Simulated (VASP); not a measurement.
**GdCd2: structure and properties in VASP**

What structure does GdCd2 take at this level, and what are its properties? The steps: magnetic order: ferromagnetic, magnetic order: antiferromagnetic, q = (0, 0, 1/2), magnetic order: antiferromagnetic, q = (1/2, 1/2, 1/2), magnetic order: antiferromagnetic, q = (1/2, 1/2, 0), the orders side by side, relaxing cell and atoms (PBEsol + U), second relaxation, density, ELF and potential (PBEsol + U), band structure (PBEsol + U), density of states (PBEsol + U), vibrations at Γ (PBEsol + U) and independent-particle dielectric function (PBEsol + U). The start is a computed cell from the Materials Project.

Method: PBEsol, DFT+U (Gd f 5 eV), spin-polarised from a ferromagnetic start (one magnetic atom a cell); plane waves and PAW (Gd, Cd), in the first sound run; inputs show where later runs differ, in VASP 6.6.1.

## Step 1: The structure

It takes space group P6/mmm (No. 191, hexagonal). The conventional cell has a = 4.965 Å, b = 4.965 Å, c = 3.481 Å, α = 90.00°, β = 90.00°, γ = 120.00°. Gd has 12 Cd at 3.35 Å and 2 Gd at 3.48 Å nearest. Cd has 3 Cd at 2.87 Å and 6 Gd at 3.35 Å nearest. Farther neighbours are not listed.

## Step 2: Magnetic order: ferromagnetic

The properties of a magnet depend on its order, so a few collinear patterns are compared first on the cell as listed, beginning with all moments parallel. PBEsol restores the gradient expansion of exchange and is tuned for the cells of solids. A Hubbard U penalises fractional filling of the localised shell, which semilocal functionals favour.

Contents of INCAR:

```
SYSTEM = GdCd2
PREC = Accurate
ENCUT = 450
EDIFF = 1E-06
NELM = 150
ISMEAR = 1
SIGMA = 0.2
LREAL = .FALSE.
ALGO = Normal
GGA = PS
NBANDS = 33
ISPIN = 2
MAGMOM = 7 0 0
LDAU = .TRUE.
LDAUTYPE = 2
LDAUL = 3 -1
LDAUU = 5 0
LDAUJ = 0 0
LDAUPRINT = 1
LASPH = .TRUE.
LMAXMIX = 6
AMIX = 0.2
BMIX = 1E-04
AMIX_MAG = 0.8
BMIX_MAG = 1E-04
LORBIT = 11
LWAVE = .FALSE.
LCHARG = .FALSE.
KPAR = 8
ISIF = 2
```

Contents of POSCAR:

```
GdCd2
1.0
    4.9646396048      0.0000000000      0.0000000000
   -2.4823198024      4.2995040184      0.0000000000
    0.0000000000      0.0000000000      3.4808024000
Gd Cd
1 2
Direct
    0.0000000000      0.0000000000      0.0000000000
    0.6666666700      0.3333333300      0.5000000000
    0.3333333300      0.6666666700      0.5000000000
```

Contents of KPOINTS:

```
Automatic mesh
0
Gamma
5 5 7
0 0 0
```

Potentials, in the order of the species: Gd and Cd (PBE family, release 64).

Command:

```console
$ mpirun -np 8 vasp_std
```

Log:

```text
[banner, memory and clock lines left out]
running    8 mpi-ranks, on    1 nodes
 distrk:  each k-point on    1 cores,    8 groups
 distr:  one band on    1 cores,    1 groups

 POSCAR found type information on POSCAR GdCd
 POSCAR found :  2 types and       3 ions
|                                                                             |
|           W    W    AA    RRRRR   N    N  II  N    N   GGGG   !!!           |
|           W    W   A  A   R    R  NN   N  II  NN   N  G    G  !!!           |
|           W    W  A    A  R    R  N N  N  II  N N  N  G       !!!           |
|           W WW W  AAAAAA  RRRRR   N  N N  II  N  N N  G  GGG   !            |
|           WW  WW  A    A  R   R   N   NN  II  N   NN  G    G                |
|           W    W  A    A  R    R  N    N  II  N    N   GGGG   !!!           |
|                                                                             |
|     For optimal performance we recommend to set                             |
|       NCORE = 2 up to number-of-cores-per-socket                            |
|     NCORE specifies how many cores store one orbital (NPAR=cpu/NCORE).      |
|     This setting can greatly improve the performance of VASP for DFT.       |
|     The default, NCORE=1 might be grossly inefficient on modern             |
|     multi-core architectures or massively parallel machines. Do your        |
|     Unfortunately you need to use the default for GW and RPA                |
|     calculations (for HF NCORE is supported but not extensively tested      |
|     yet).                                                                   |
|                                                                             |

|                                                                             |
|               ----> ADVICE to this user running VASP <----                  |
|                                                                             |
|     You enforced a specific xc type in the INCAR file but a different       |
|     [... a line on the potential file left out ...]
|     I HOPE YOU KNOW WHAT YOU ARE DOING!                                     |
|                                                                             |

 LDA part: xc-table for (Slater+PW92), standard interpolation
 POSCAR, INCAR and KPOINTS ok, starting setup
 FFT: planning ... GRIDC
 FFT: planning ... GRID_SOFT
 FFT: planning ... GRID
 WAVECAR not read
 entering main loop
       N       E                     dE             d eps       ncg     rms          rms(c)
DAV:   1     0.286880652516E+03    0.28688E+03   -0.15729E+04  3852   0.552E+03
DAV:   2     0.237391279987E+02   -0.26314E+03   -0.23478E+03  3777   0.533E+02
DAV:   3    -0.751341375489E+01   -0.31253E+02   -0.30517E+02  3825   0.132E+02
DAV:   4    -0.102896290842E+02   -0.27762E+01   -0.27594E+01  5072   0.296E+01
DAV:   5    -0.103938400090E+02   -0.10421E+00   -0.10389E+00  4428   0.662E+00    0.408E+01
DAV:   6    -0.149474071388E+02   -0.45536E+01   -0.34030E+00  3934   0.471E+01    0.289E+01
DAV:   7    -0.152077294790E+02   -0.26032E+00   -0.87690E-01  4288   0.145E+01    0.313E+01
DAV:   8    -0.152141408174E+02   -0.64113E-02   -0.56501E-02  3552   0.122E+00    0.333E+01
DAV:   9    -0.151977142434E+02    0.16427E-01   -0.36137E-02  4214   0.396E+00    0.301E+01
DAV:  10    -0.151933507059E+02    0.43635E-02   -0.46050E-02  4599   0.386E+00    0.227E+01
DAV:  11    -0.151974992786E+02   -0.41486E-02   -0.18104E-02  3904   0.154E+00    0.117E+01
DAV:  12    -0.151958123701E+02    0.16869E-02   -0.15171E-02  4046   0.551E+00    0.431E+00
DAV:  13    -0.151957839881E+02    0.28382E-04   -0.64291E-03  4583   0.163E+00    0.882E-01
DAV:  14    -0.151957931005E+02   -0.91124E-05   -0.12386E-03  4006   0.837E-01    0.318E-01
DAV:  15    -0.151957810526E+02    0.12048E-04   -0.22089E-04  4423   0.304E-01    0.170E-01
DAV:  16    -0.151957868437E+02   -0.57911E-05   -0.38981E-05  4286   0.452E-02    0.545E-02
DAV:  17    -0.151957874370E+02   -0.59337E-06   -0.32656E-06  3503   0.484E-02
   1 F= -.15195787E+02 E0= -.15195189E+02  d E =-.179522E-02  mag=     7.5862
```

Elapsed: 29 s, on 8 MPI ranks of Intel Xeon Platinum 8259CL at 2.50GHz (Skylake/Cascade Lake), shared host; peak memory 2.1 GiB.

The logs omit lines about the potential files and the build; timing stands in the text.

Parts of OUTCAR (step 2):

```text
ion  position               nearest neighbor table
   1  0.000  0.000  0.000-   2 3.35   3 3.35   2 3.35   3 3.35   2 3.35   2 3.35   3 3.35   3 3.35
                             2 3.35   2 3.35   3 3.35   3 3.35
   2  0.667  0.333  0.500-   3 2.87   3 2.87   3 2.87   1 3.35   1 3.35   1 3.35   1 3.35   1 3.35
                             1 3.35
   3  0.333  0.667  0.500-   2 2.87   2 2.87   2 2.87   1 3.35   1 3.35   1 3.35   1 3.35   1 3.35
                             1 3.35

  LATTYP: Found a hexagonal cell.
 ALAT       =     4.9646396048
 C/A-ratio  =     0.7011188479

 Subroutine GETGRP returns: Found 24 space group operations
 (whereof 24 operations were pure point group operations)

The static configuration has the point symmetry D_6h.

 Found     20 irreducible k-points:

   k-points           NKPTS =     20   k-points in BZ     NKDIM =     20   number of bands    NBANDS=     33

   dimension x,y,z NGX =    36 NGY =   36 NGZ =   24
   dimension x,y,z NGXF=    72 NGYF=   72 NGZF=   48

   ENCUT  =  450.0 eV  33.07 Ry    5.75 a.u.   8.59  8.59  6.02*2*pi/ulx,y,z

   NELECT =      42.0000    total number of electrons

 k-points in reciprocal lattice and weights: Automatic mesh
   0.00000000  0.00000000  0.00000000       0.006
   0.20000000 -0.00000000  0.00000000       0.034
   0.40000000  0.00000000  0.00000000       0.034
   0.20000000  0.20000000  0.00000000       0.034
   0.40000000  0.20000000  0.00000000       0.034
   0.00000000  0.00000000  0.14285714       0.011
   0.20000000 -0.00000000  0.14285714       0.069
   0.40000000  0.00000000  0.14285714       0.069
   0.20000000  0.20000000  0.14285714       0.069
[...]
0.20000000  0.20000000  0.42857143       0.069
   0.40000000  0.20000000  0.42857143       0.069

atom =   1  type =  1  l = 3

 onsite density matrix

spin component  1

  0.9899  0.0000  0.0000  0.0000 -0.0000  0.0000  0.0000
  0.0000  0.9901 -0.0000 -0.0000 -0.0000  0.0000 -0.0000
  0.0000 -0.0000  0.9900  0.0000 -0.0000 -0.0000  0.0000
  0.0000 -0.0000  0.0000  0.9893 -0.0000  0.0000  0.0000
 -0.0000 -0.0000 -0.0000 -0.0000  0.9900 -0.0000  0.0000
  0.0000  0.0000 -0.0000  0.0000 -0.0000  0.9901  0.0000
  0.0000 -0.0000  0.0000  0.0000  0.0000  0.0000  0.9904

spin component  2

  0.0011 -0.0000  0.0000  0.0000 -0.0000 -0.0000 -0.0000
 -0.0000  0.0033  0.0000 -0.0000  0.0000  0.0000  0.0000
  0.0000  0.0000  0.0024 -0.0000  0.0000  0.0000  0.0000
  0.0000 -0.0000 -0.0000  0.0011 -0.0000  0.0000  0.0000
 -0.0000  0.0000  0.0000 -0.0000  0.0024  0.0000  0.0000
 -0.0000  0.0000  0.0000  0.0000  0.0000  0.0033 -0.0000
 -0.0000  0.0000  0.0000  0.0000  0.0000 -0.0000  0.0026

 occupancies and eigenvectors

  o =  0.0011  v =  0.0000  0.0000  0.0000  0.0000  0.0000  0.0000  0.0000  0.0000  0.0000 -0.0000 -1.0000  0.0000  0.0000  0.0000      0.0000  0.0000  0.0000  0.0000  0.0000  0.0000  0.0000  0.0000  0.0000  0.0000  0.0000  0.0000  0.0000  0.0000
  o =  0.0011  v =  0.0000  0.0000  0.0000  0.0000  0.0000  0.0000  0.0000  1.0000  0.0000 -0.0000  0.0000  0.0000  0.0000  0.0000      0.0000  0.0000  0.0000  0.0000  0.0000  0.0000  0.0000  0.0000  0.0000  0.0000  0.0000  0.0000  0.0000  0.0000
  o =  0.0024  v =  0.0000  0.0000  0.0000  0.0000  0.0000  0.0000  0.0000  0.0000  0.0000  0.0012 -0.0000 -1.0000 -0.0000  0.0000      0.0000  0.0000  0.0000  0.0000  0.0000  0.0000  0.0000  0.0000  0.0000  0.0000  0.0000  0.0000  0.0000  0.0000
  o =  0.0024  v =  0.0000  0.0000  0.0000  0.0000  0.0000  0.0000  0.0000  0.0000 -0.0000  1.0000 -0.0000  0.0012 -0.0000 -0.0000      0.0000  0.0000  0.0000  0.0000  0.0000  0.0000  0.0000  0.0000  0.0000  0.0000  0.0000  0.0000  0.0000  0.0000
  o =  0.0026  v =  0.0000  0.0000  0.0000  0.0000  0.0000  0.0000  0.0000  0.0000  0.0000 -0.0000 -0.0000 -0.0000  0.0000 -1.0000      0.0000  0.0000  0.0000  0.0000  0.0000  0.0000  0.0000  0.0000  0.0000  0.0000  0.0000  0.0000  0.0000  0.0000
  o =  0.0033  v =  0.0000  0.0000  0.0000  0.0000  0.0000  0.0000  0.0000  0.0000  0.0322 -0.0000 -0.0000  0.0000 -0.9995 -0.0000      0.0000  0.0000  0.0000  0.0000  0.0000  0.0000  0.0000  0.0000  0.0000  0.0000  0.0000  0.0000  0.0000  0.0000
  o =  0.0033  v =  0.0000  0.0000  0.0000  0.0000  0.0000  0.0000  0.0000  0.0000 -0.9995 -0.0000 -0.0000 -0.0000 -0.0322 -0.0000      0.0000  0.0000  0.0000  0.0000  0.0000  0.0000  0.0000  0.0000  0.0000  0.0000  0.0000  0.0000  0.0000  0.0000
  o =  0.9893  v = -0.0000  0.0000  0.0000 -1.0000 -0.0000  0.0000 -0.0000  0.0000  0.0000  0.0000  0.0000  0.0000  0.0000  0.0000      0.0000  0.0000  0.0000  0.0000  0.0000  0.0000  0.0000  0.0000  0.0000  0.0000  0.0000  0.0000  0.0000  0.0000
  o =  0.9899  v =  1.0000 -0.0000 -0.0000 -0.0000  0.0000 -0.0000 -0.0000  0.0000  0.0000  0.0000  0.0000  0.0000  0.0000  0.0000      0.0000  0.0000  0.0000  0.0000  0.0000  0.0000  0.0000  0.0000  0.0000  0.0000  0.0000  0.0000  0.0000  0.0000
  o =  0.9900  v = -0.0000 -0.0000 -0.0000  0.0000 -1.0000  0.0000  0.0000  0.0000  0.0000  0.0000  0.0000  0.0000  0.0000  0.0000      0.0000  0.0000  0.0000  0.0000  0.0000  0.0000  0.0000  0.0000  0.0000  0.0000  0.0000  0.0000  0.0000  0.0000
  o =  0.9900  v = -0.0000  0.0000 -1.0000 -0.0000  0.0000 -0.0000 -0.0000  0.0000  0.0000  0.0000  0.0000  0.0000  0.0000  0.0000      0.0000  0.0000  0.0000  0.0000  0.0000  0.0000  0.0000  0.0000  0.0000  0.0000  0.0000  0.0000  0.0000  0.0000
  o =  0.9901  v = -0.0000 -0.9958 -0.0000  0.0000  0.0000  0.0918  0.0000  0.0000  0.0000  0.0000  0.0000  0.0000  0.0000  0.0000      0.0000  0.0000  0.0000  0.0000  0.0000  0.0000  0.0000  0.0000  0.0000  0.0000  0.0000  0.0000  0.0000  0.0000
  o =  0.9901  v =  0.0000  0.0918  0.0000  0.0000  0.0000  0.9958 -0.0000  0.0000  0.0000  0.0000  0.0000  0.0000  0.0000  0.0000      0.0000  0.0000  0.0000  0.0000  0.0000  0.0000  0.0000  0.0000  0.0000  0.0000  0.0000  0.0000  0.0000  0.0000
  o =  0.9904  v = -0.0000 -0.0000 -0.0000  0.0000 -0.0000 -0.0000 -1.0000  0.0000  0.0000  0.0000  0.0000  0.0000  0.0000  0.0000      0.0000  0.0000  0.0000  0.0000  0.0000  0.0000  0.0000  0.0000  0.0000  0.0000  0.0000  0.0000  0.0000  0.0000

 average (electrostatic) potential at core
       1 -43.4293       2 -38.9339       3 -38.9339

 E-fermi :   2.7723

 spin component 1
 k-point     1 :       0.0000    0.0000    0.0000
  band No.  band energies     occupation
    ...
     21      -4.9893      1.00000
     22      -4.7097      1.00000
     23       1.6459      1.00000
     24       1.6459      1.00000
     25       2.0140      1.00000
     26       4.0497     -0.00000
     27       6.0844     -0.00000
     28       6.0844     -0.00000
     29       6.4916     -0.00000
     30       6.4916     -0.00000
    ...

 k-point     2 :       0.2000   -0.0000    0.0000
  band No.  band energies     occupation
    ...
     21      -4.9855      1.00000
     22      -4.3095      1.00000
     23       0.4267      1.00000
     24       1.8253      1.00000
     25       1.9267      1.00000
     26       5.0958     -0.00000
     27       5.6221     -0.00000
     28       5.6719     -0.00000
     29       5.7444     -0.00000
     30       6.0905     -0.00000
    ...

 k-point     3 :       0.4000    0.0000    0.0000
  band No.  band energies     occupation
    ...
     21      -4.9768      1.00000
     22      -3.1182      1.00000
     23      -1.3889      1.00000
     24       1.6734      1.00000
     25       2.2462      1.00063
     26       4.0815     -0.00000
     27       4.5808     -0.00000
     28       5.2411     -0.00000
     29       6.1003     -0.00000
     30       8.0044      0.00000
    ...

 k-point     4 :       0.2000    0.2000    0.0000
  band No.  band energies     occupation
    ...
     21      -4.9769      1.00000
     22      -3.5016      1.00000
     23      -0.5727      1.00000
     24       0.7876      1.00000
     25       2.5853      1.01698
     26       4.3367     -0.00000
     27       4.9879     -0.00000
     28       5.3770     -0.00000
     29       5.9946     -0.00000
     30       7.6997      0.00000
    ...

 k-point     5 :       0.4000    0.2000    0.0000
  band No.  band energies     occupation
    ...
     20      -4.9771      1.00000
     21      -4.9752      1.00000
     22      -2.1091      1.00000
     23      -1.9422      1.00000
     24       0.1249      1.00000
     25       2.8972      0.06925
     26       4.3588     -0.00000
     27       4.3714     -0.00000
     28       5.3566     -0.00000
     29       5.8605     -0.00000
    ...

 k-point     6 :       0.0000    0.0000    0.1429
  band No.  band energies     occupation
    ...
     21      -5.0027      1.00000
     22      -4.3800      1.00000
     23       1.9637      1.00000
     24       1.9637      1.00000
     25       2.4315      1.01838
     26       4.2471     -0.00000
     27       4.7555     -0.00000
     28       4.7555     -0.00000
     29       6.3007     -0.00000
     30       7.9838      0.00000
    ...

  Total       -1.1647581     -1.1647581     -1.3759817      0.0000000      0.0000000      0.0000000
  in kB      -25.1166010    -25.1166010    -29.6713820      0.0000000      0.0000000      0.0000000
  external PRESSURE =     -26.6348613 kB  Pullay stress =       0.0000000 kB

  energy-cutoff  :      450.00
  volume of cell :       74.30
      direct lattice vectors                 reciprocal lattice vectors
     4.964639605  0.000000000  0.000000000     0.201424490  0.116292483  0.000000000
    -2.482319802  4.299504018  0.000000000     0.000000000  0.232584967  0.000000000
     0.000000000  0.000000000  3.480802400     0.000000000  0.000000000  0.287290080

 POSITION                                       TOTAL-FORCE (eV/Angst)
 -----------------------------------------------------------------------------------
      0.00000      0.00000      0.00000         0.000000      0.000000      0.000000
      2.48232      1.43317      1.74040         0.000000      0.000000      0.000000
     -0.00000      2.86634      1.74040        -0.000000     -0.000000      0.000000
 -----------------------------------------------------------------------------------
    total drift:                               -0.000000      0.000000      0.000000

  FREE ENERGIE OF THE ION-ELECTRON SYSTEM (eV)
  ---------------------------------------------------
  free  energy   TOTEN  =       -15.1957874370 eV

  energy  without entropy=      -15.1939922158  energy(sigma->0) =      -15.19518903

 total charge
# of ion       s       p       d       f       tot
--------------------------------------------------
    1        2.038   5.578   0.560   6.940  15.116
    2        0.560   0.372   9.438   0.000  10.370
    3        0.560   0.372   9.438   0.000  10.370
--------------------------------------------------
tot          3.157   6.322  19.436   6.940  35.856

 magnetization (x)
# of ion       s       p       d       f       tot
--------------------------------------------------
    1        0.004  -0.067   0.190   6.908   7.035
    2       -0.012   0.012   0.005   0.000   0.006
    3       -0.012   0.012   0.005   0.000   0.006
--------------------------------------------------
tot         -0.020  -0.042   0.200   6.908   7.047

[... 6 further parts left out ...]
```

The k-mesh is coarse for a metal. The PAW data sets were made with PBE, which is usual practice but a small mismatch for other functionals. At this level the cell is under a tension of 2.7 GPa, so at these settings it is away from equilibrium.

Numbers from this step:

| Property | Result |
| --- | --- |
| SCF cycles | 17 |
| electrons | 42 |
| bands | 33 |
| irreducible k-points | 20 |
| symmetry operations | 24 |
| free energy (TOTEN) | -15.20 eV |
| energy at zero smearing | -15.20 eV |
| Fermi energy | 2.772 eV |
| pressure | -2.663 GPa |
| moment of the cell, from the last line of the log | 7.586 μB |
| metallic | yes |

Spin moment in the PAW sphere by atom:

| atom | spin moment in the PAW sphere (μB) |
| --- | --- |
| Gd1 | 7.04 |
| Cd2 | 0.01 |
| Cd3 | 0.01 |

The run ends ferromagnetic with a largest moment of 7.04 μB, and the mesh shows no gap.

[end of part 1 of 11]

[Lines on the potential files, build, host, timing and source positions are cut from VASP's logs without a mark.]

[Logs are printed without paths, hosts, clocks, repeated set-up lines and the standing remarks that a program may print on its own settings, such as how far it seeks lower states.]

[Hosts, paths, dates, database ids (printed as entryN), source tags and the programs' standing remarks are cut or masked in the printed files.]

[A measured line is paired with the nearest computed mode of its activity, which favours agreement.]

[In band tables of VASP the shares of atoms and orbitals are scaled to a sum of 1 inside the atoms' spheres.]
